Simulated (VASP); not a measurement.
# NiRh in VASP: single point with PBEsol

Aim: the single point of NiRh with PBEsol.

All numbers are computed with VASP 6.6.1; they aren't measurements. Logs are shortened: lines on timing, memory, paths and dates and some standing lists are left out, and cuts for length are marked.

### Step 1. The cell of the first run

The cell holds a slab with vacuum, 2 atoms: a = 2.684 Å, b = 2.684 Å, c = 16.065 Å, α = 90.00°, β = 90.00°, γ = 120.00°.

### Step 2. Single point, PBEsol, collinear spin, ferromagnetic start

INCAR reads:

```
PREC     = Accurate       # precision mode
ENCUT    = 520            # plane-wave cutoff, eV
EDIFF    = 1E-6           # SCF threshold, eV
ISMEAR   = -1             # smearing method
SIGMA    = 0.1            # smearing width, eV
LREAL    = F              # projectors in reciprocal space
LASPH    = T              # aspherical terms in the spheres
NELM     = 150            # most SCF steps
ALGO     = Normal         # electronic algorithm
ISIF     = 2              # what is computed and relaxed
LWAVE    = F              # write WAVECAR
LCHARG   = F              # write CHGCAR
ISPIN    = 2              # spin polarisation
MAGMOM   = 0.6 0.9        # initial moments
LORBIT   = 11             # projections on sites
LMAXMIX  = 4              # l up to which the mixer works
GGA      = PS             # functional
NBANDS   = 24             # bands
```

KPOINTS reads:

```
Automatic mesh
0
Gamma
  20 20 1
```

POSCAR reads:

```
NiRh
1.0
    2.6839650700      0.0000002900      0.0000000000
   -1.3419827900      2.3243817900      0.0000000000
    0.0000000000      0.0000000000     16.0652870000
Rh Ni
1 1
Direct
    0.0000000000      0.0000000000      0.4395874900
    0.6666666700      0.3333333300      0.5604125100
```

Potentials or basis: VASP PAW PBE potentials, release 64 (Rh_pv, Ni).

Launch:

```bash
cat potpaw_PBE.64/Rh_pv/POTCAR potpaw_PBE.64/Ni/POTCAR > POTCAR
mpirun -np 1 vasp_std > vasp.out
```

OUTCAR:

```text
PREC = Accurate
   ENCUT = 520
   EDIFF = 1E-6
   ISMEAR = -1
   LREAL = F
   LASPH = T
   NELM = 150
   ISIF = 2
   ISPIN = 2
   LORBIT = 11
   GGA = PS

 ion  position               nearest neighbor table
   1  0.000  0.000  0.440-   2 2.48   2 2.48   2 2.48
   2  0.667  0.333  0.560-   1 2.48   1 2.48   1 2.48

  LATTYP: Found a hexagonal cell.
 ALAT       =     2.6839650700
 C/A-ratio  =     5.9856542768

  Lattice vectors:

 A1 = (   2.6839650700,   0.0000002900,   0.0000000000)
 A2 = (  -1.3419827900,   2.3243817900,   0.0000000000)
 A3 = (   0.0000000000,   0.0000000000,  16.0652870000)

Analysis of symmetry for initial positions (statically):
=====================================================================
 Subroutine PRICEL returns:
 Original cell was already a primitive cell.

 Routine SETGRP: Setting up the symmetry group for a
 hexagonal supercell.

 Subroutine GETGRP returns: Found  6 space group operations
 (whereof  6 operations were pure point group operations)
 out of a pool of 24 trial point group operations.

The static configuration has the point symmetry C_3v.

Analysis of symmetry for dynamics (positions and initial velocities):
=====================================================================
 Subroutine PRICEL returns:
 Original cell was already a primitive cell.

 Routine SETGRP: Setting up the symmetry group for a
 hexagonal supercell.

 Subroutine GETGRP returns: Found  6 space group operations
 (whereof  6 operations were pure point group operations)
 out of a pool of 24 trial point group operations.

The dynamic configuration has the point symmetry C_3v.

Analysis of structural, dynamic, and magnetic symmetry:
=====================================================================
 Subroutine PRICEL returns:
 Original cell was already a primitive cell.

 Routine SETGRP: Setting up the symmetry group for a
 hexagonal supercell.

 Subroutine GETGRP returns: Found  6 space group operations
 (whereof  6 operations were pure point group operations)
 out of a pool of 24 trial point group operations.

The overall configuration has the point symmetry C_3v.

 Subroutine INISYM returns: Found  6 space group operations
 (whereof  6 operations are pure point group operations),
 and found     1 'primitive' translations

----------------------------------------------------------------------------------------

                                     Primitive cell

  volume of cell :     100.2243

  direct lattice vectors                    reciprocal lattice vectors
     2.683965070  0.000000290  0.000000000     0.372583067  0.215110988  0.000000000
    -1.341982790  2.324381790  0.000000000    -0.000000046  0.430221895  0.000000000
     0.000000000  0.000000000 16.065287000     0.000000000  0.000000000  0.062246009

  length of vectors
     2.683965070  2.683965073 16.065287000     0.430221895  0.430221895  0.062246009

  position of ions in fractional coordinates (direct lattice)
     0.000000000  0.000000000  0.439587490
     0.666666670  0.333333330  0.560412510

  ion indices of the primitive-cell ions
   primitive index   ion index
                 1           1
                 2           2

----------------------------------------------------------------------------------------

 KPOINTS: Automatic mesh

Automatic generation of k-mesh.
 Grid dimensions read from file:
 generate k-points for:   20   20    1

 Generating k-lattice:

  Cartesian coordinates                     Fractional coordinates (reciprocal lattice)
     0.018629153  0.010755549  0.000000000     0.050000000  0.000000000  0.000000000
    -0.000000002  0.021511095  0.000000000     0.000000000  0.050000000  0.000000000
     0.000000000  0.000000000  0.062246009     0.000000000  0.000000000  1.000000000

  Length of vectors
     0.021511095  0.021511095  0.062246009

  Shift w.r.t. Gamma in fractional coordinates (k-lattice)
     0.000000000  0.000000000  0.000000000

 Subroutine IBZKPT returns following result:
 ===========================================

 Found     44 irreducible k-points:

 Following reciprocal coordinates:
            Coordinates               Weight
  0.000000  0.000000  0.000000      1.000000
  0.050000 -0.000000  0.000000      6.000000
  0.100000 -0.000000  0.000000      6.000000
  0.150000 -0.000000  0.000000      6.000000
  0.200000 -0.000000  0.000000      6.000000
  0.250000 -0.000000  0.000000      6.000000
[... 16 lines left out ...]
  0.200000  0.100000  0.000000     12.000000
  0.250000  0.100000  0.000000     12.000000
 [... further k-points ...]
   k-points           NKPTS =     44   k-points in BZ     NKDIM =     44   number of bands    NBANDS=     24
   number of dos      NEDOS =    301   number of ions     NIONS =      2
   total plane-waves  NPLWV =  48000
   dimension x,y,z NGX =    20 NGY =   20 NGZ =  120
   dimension x,y,z NGXF=    40 NGYF=   40 NGZF=  240
   ions per type =               1   1
   NGX,Y,Z   is equivalent  to a cutoff of  12.39, 12.39, 12.42 a.u.
   NGXF,Y,Z  is equivalent  to a cutoff of  24.78, 24.78, 24.84 a.u.
 SYSTEM =  unknown system
   PREC   = accura    normal or accurate (medium, high low for compatibility)
   ISTART =      0    job   : 0-new  1-cont  2-samecut
   ICHARG =      2    charge: 1-file 2-atom 10-const
   ISPIN  =      2    spin polarized calculation?
   LNONCOLLINEAR =      F non collinear calculations
   LSORBIT =      F    spin-orbit coupling
   LASPH  =      T    aspherical Exc in radial PAW
   ENCUT  =  520.0 eV  38.22 Ry    6.18 a.u.   4.99  4.99 29.87*2*pi/ulx,y,z
   NELM   =    150;   NELMIN=  2; NELMDL= -5     # of ELM steps
   EDIFF  = 0.1E-05   stopping-criterion for ELM
   LREAL  =      F    real-space projection
   EDIFFG = 0.1E-04   stopping-criterion for IOM
   NSW    =      0    number of steps for IOM
   IBRION =     -1    ionic relax: 0-MD 1-quasi-New 2-CG
   NFREE  =      0    steps in history (QN), initial steepest desc. (CG)
   ISIF   =      2    stress and relaxation
   ISYM   =      2    0-nonsym 1-usesym 2-fastsym
   POTIM  = 0.5000    time-step for ionic-motion
   TEBEG  =    0.0;   TEEND  =   0.0 temperature during run
   PSTRESS=    0.0 pullay stress
   NELECT =      25.0000    total number of electrons
   NUPDOWN=      -1.0000    fix difference up-down
   EMIN   =  10.00;   EMAX   =-10.00  energy-range for DOS
   EFERMI =   0.00;   METHOD = LEGACY
   ISMEAR =    -1;   SIGMA  =   0.10  broadening in eV -4-tet -1-fermi 0-gaus
   EFERMI_NEDOS =   21; number of points for ismear=-14 and -15
   IALGO  =     38    algorithm
   IMIX   =      4    mixing-type and parameters
     AMIX     =   0.40;   BMIX     =  1.00
     AMIX_MAG =   1.60;   BMIX_MAG =  1.00
  volume/ion in A,a.u.               =      50.11       338.17
  Fermi-wavevector in a.u.,A,eV,Ry     =   1.030538  1.947434 14.449496  1.062008
  Thomas-Fermi vector in A             =   2.164641
   LORBIT       =     11    0 simple, 1 ext, 2 COOP (PROOUT), +10 PAW based schemes
   GGA     = PS    functional components
   LHFCALC =     F    Hartree Fock is set to
   AEXX    =    0.0000 exact exchange contribution
   IVDW    =     0    specifies the selected vdW correction
   LEPSILON=     F    determine dielectric tensor
   LRPA    =     F    only Hartree local field effects (RPA)
 spin polarized calculation
  energy-cutoff  :      520.00
  volume of cell :      100.22
 maximum number of plane-waves:      2749
 NGX is ok and might be reduce to    20
   NGX =  9   NGY =  9   NGZ = 59

 number of electron      25.0000016 magnetization       1.5667382

 Free energy of the ion-electron system (eV)
  ---------------------------------------------------
  ext. energy  EPLUGINS =         0.00000000
  ---------------------------------------------------
  free energy    TOTEN  =       -12.37552821 eV

  energy without entropy =      -12.25258413  energy(sigma->0) =      -12.31405617

 E-fermi :  -1.1909     XC(G=0):  -4.5788

 val. band max:       -1.1959131959   @ k =   0.3500   0.1000   0.0000
 cond. band min:      -1.1902624791   @ k =   0.2500   0.0500   0.0000
 fundamental gap:      0.0056507168
 Fermi energy:        -1.1908785020

 spin component 1

 k-point     1 :       0.0000    0.0000    0.0000
  band No.  band energies     occupation
      1     -47.5928      1.00000
      2     -47.3884      1.00000
      3     -47.3884      1.00000
      4      -7.9821      1.00000
      5      -6.3594      1.00000
      6      -3.9253      1.00000
[... 16 lines left out ...]
     23      14.7298      0.00000
     24      15.7093      0.00000
[... 598 lines left out ...]
      2     -47.5377      1.00000
      3     -47.5035      1.00000
      4      -6.0395      1.00000
      5      -5.4327      1.00000
      6      -4.7187      1.00000
[... 16 lines left out ...]
     23      12.7123      0.00000
     24      13.0784      0.00000

 [... further k-points ...]

 spin component 2

 k-point     1 :       0.0000    0.0000    0.0000
  band No.  band energies     occupation
      1     -46.9646      1.00000
      2     -46.9087      1.00000
      3     -46.9087      1.00000
      4      -7.9159      1.00000
      5      -6.0895      1.00000
      6      -3.5002      1.00000
[... 16 lines left out ...]
     23      14.8102      0.00000
     24      15.7912      0.00000
[... 598 lines left out ...]
      2     -47.0255      1.00000
      3     -46.9081      1.00000
      4      -5.8375      1.00000
      5      -5.0843      1.00000
      6      -4.1452      1.00000
[... 16 lines left out ...]
     23      12.8457      0.00000
     24      13.2254      0.00000

 [... further k-points ...]

------------------------ aborting loop because EDIFF is reached ----------------------------------------

  FORCE on cell =-STRESS in cart. coord.  units (eV):
  Direction    XX          YY          ZZ          XY          YZ          ZX
  --------------------------------------------------------------------------------------
  -------------------------------------------------------------------------------------
  Total       -3.5222322     -3.5222322     -0.0097809      0.0000000      0.0000000      0.0000000
  in kB      -56.3061356    -56.3061357     -0.1563572      0.0000001      0.0000000      0.0000000
  external PRESSURE =     -37.5895428 kB  Pullay stress =       0.0000000 kB

 VOLUME and BASIS-vectors are now :
 -----------------------------------------------------------------------------
  energy-cutoff  :      520.00
  volume of cell :      100.22
      direct lattice vectors                 reciprocal lattice vectors
     2.683965070  0.000000290  0.000000000     0.372583067  0.215110988  0.000000000
    -1.341982790  2.324381790  0.000000000    -0.000000046  0.430221895  0.000000000
     0.000000000  0.000000000 16.065287000     0.000000000  0.000000000  0.062246009

 POSITION                                       TOTAL-FORCE (eV/Angst)
 -----------------------------------------------------------------------------------
      0.00000      0.00000      7.06210        -0.000000      0.000000     -0.001864
      1.34198      0.77479      9.00319         0.000000     -0.000000      0.001864
 -----------------------------------------------------------------------------------
    total drift:                               -0.000001      0.000001     -0.000149

  FREE ENERGIE OF THE ION-ELECTRON SYSTEM (eV)
  ---------------------------------------------------
  free  energy   TOTEN  =       -12.3755282132 eV

  energy  without entropy=      -12.2525841283  energy(sigma->0) =      -12.31405617

 total charge

# of ion       s       p       d       tot
------------------------------------------
    1        0.403   6.226   7.098  13.727
    2        0.452   0.351   8.279   9.082
--------------------------------------------------
tot          0.855   6.577  15.377  22.809

 magnetization (x)

# of ion       s       p       d       tot
------------------------------------------
    1        0.001  -0.003   0.669   0.667
    2       -0.006  -0.010   0.915   0.898
--------------------------------------------------
tot         -0.005  -0.013   1.584   1.565
```

Wall time 3.5 min (1 thread of AMD EPYC 9R45 (Zen 5), shared host); peak memory 0.32 GiB.

Results:

```yaml
Free_energy: -12.3755 eV
Net_moment: 1.57 μB per cell
Site_moments: Rh +0.67; Ni +0.90 μB
Valence_electrons_inside_the_program's_atomic_spheres: Rh 13.73; Ni 9.08
```

Levels at points of the mesh, in eV from the Fermi level:
Spin up:
```tsv
k point	band 11	band 12	band 13	band 14	band 15	band 16
(0.00, 0.00, 0.00)	-1.27	-1.27	-1.18	-0.11	-0.11	1.24
(0.50, 0.00, 0.00)	-0.88	-0.41	0.91	1.84	3.23	5.69
```
Spin down:
```csv
k point,band 9,band 10,band 11,band 12,band 13,band 14,band 15,band 16
"(0.00, 0.00, 0.00)",-1.39,-1.39,-0.85,-0.47,-0.47,0.62,0.62,1.30
"(0.50, 0.00, 0.00)",-0.61,-0.30,0.06,0.41,1.35,2.04,3.46,5.92
```

Caveat: the PAW data sets were made with another functional, which shifts forces and pressure a little.
